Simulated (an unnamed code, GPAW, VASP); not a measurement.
**One structure in several programs: TaGa₃ (I4/mmm, 4 atoms in the cell)**

Self-consistent single point.

```xyz
4
Lattice="-1.8952 1.8952 4.3319 1.8952 -1.8952 4.3319 1.8952 1.8952 -4.3319" Properties=species:S:1:pos:R:3 pbc="T T T"
Ta     0.0000     0.0000     0.0000
Ga     0.0000     0.0000     4.3319
Ga     0.0000     1.8952     2.1659
Ga     1.8952     0.0000     2.1659
```

Shared settings, as the unnamed code writes them: kpoints.mp_grid.grid = 9 9 9; scf.occupations.method = fermi_dirac; scf.occupations.width = 0.0073 Ry. Potentials and cutoffs stand in the table.

```csv
code,model,pressure (GPa),cutoff
GPAW,"PBEsol, GPAW PAW datasets PBEsol (made by gpaw-setup)",-0.09,550 eV
unnamed code,"PBEsol, PAW files made with PBE",-1.36,default
VASP,"PBEsol, VASP's PBE PAW potentials (set 64)",-1.45,300 eV
```

On the unnamed code's run: spin-orbit coupling is off. Spin polarisation is off.

The spread over the programs that give each value: pressure within 1.36 GPa.

The unnamed code's pressure is given at a fixed set of plane waves, as the other plane-wave codes print theirs; with its correction for the finite basis it is -1.31 GPa. In the pressure, GPAW (by 1.27) lies more than 1 GPa from the median of the plane-wave programs. Its Ga dataset keeps the 3d electrons in the frozen core (22 valence electrons in the cell), while the unnamed code (52) and VASP (50) treat them as valence, so the potentials differ in more than their make.

VASP's run is marked for a possible Pulay error in its stress at this cutoff; no cutoff test was made.

The starting cell comes from a database of computed structures (which also holds hypothetical and non-ambient phases and stackings), without a prior relaxation at this level.

Left out of this page: ABINIT (with a known weakness of the program); FLEUR (not drawn, or without a comparable value); SIESTA (unsound by tests on forces, stress, charge or solver warnings).

Keys are those of the unnamed code.
